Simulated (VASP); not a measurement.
These are LDA (Ceperley-Alder, Perdew-Zunger), VASP's LDA PAW potentials (set 64) (plane waves; VASP) values and carry that method's errors.

Input for VASP

**POSCAR**
```
ZnS
1
    0.0000000000     2.5694624202     2.5694624202
    2.5694624202     0.0000000000     2.5694624202
    2.5694624202     2.5694624202     0.0000000000
Zn S
1 1
Direct
  0.0000000000   0.0000000000   0.0000000000
  0.2500000000   0.2500000000   0.2500000000
```

### KPOINTS
```
kpoints
0
gamma
9 9 9
0 0 0
```

**INCAR**
```
LWAVE=.FALSE.
LCHARG=.FALSE.
NSW=40   ! most ionic steps
LREAL=.FALSE.
SYSTEM=ZnS
PREC=Accurate
LASPH=.TRUE.
EDIFFG=-0.02
SIGMA=0.05
ISIF=3   ! ions, shape and volume
ALGO=Normal   ! blocked Davidson
IBRION=2   ! conjugate gradients
NELM=100   ! most electronic steps
ENCUT=500   ! plane-wave cut-off (eV)
PSTRESS=200
LMAXMIX=4
ISMEAR=0   ! Gaussian
EDIFF=1E-6
```

POTCAR, in this order: Zn S (LDA.64 set). Program: vasp_std.

Energy and stress use the plane-wave basis of the starting cell.

Question: Estimate the energy per atom (σ→0), volume per atom.

Answer: 
| Quantity | Value |
|---|---|
| energy per atom (σ→0) | -3.954 eV/atom |
| volume per atom | 15.85 Å³/atom |

### OSZICAR
```
...
   3 F= -.39505250E+01 E0= -.39505250E+01  d E =-.738859E-01
       N       E                     dE             d eps       ncg     rms          rms(c)
DAV:   1    -0.790848699588E+01    0.49249E-02   -0.42218E-03  1095   0.176E+00    0.136E-01
DAV:   2    -0.790817681871E+01    0.31018E-03   -0.11085E-03  1085   0.125E+00    0.563E-02
DAV:   3    -0.790813992451E+01    0.36894E-04   -0.42103E-05  1138   0.121E-01    0.267E-02
DAV:   4    -0.790812925770E+01    0.10667E-04   -0.10125E-05  1095   0.563E-02    0.113E-02
DAV:   5    -0.790812833128E+01    0.92643E-06   -0.76623E-07   475   0.191E-02
   4 F= -.39505655E+01 E0= -.39505655E+01  d E =-.739264E-01
```

The compound is ZnS in the zinc blende structure, which is metastable at this pressure: real ZnS has by then turned to the denser rocksalt structure. This run relaxes it under an external pressure of 20 GPa, so F and E0 in OSZICAR include the pressure–volume term: they are enthalpies of the two-atom cell, not energies per atom. The DAV lines give the cell's energy without that term. Symmetry was kept, so distortions that lower it aren't found.
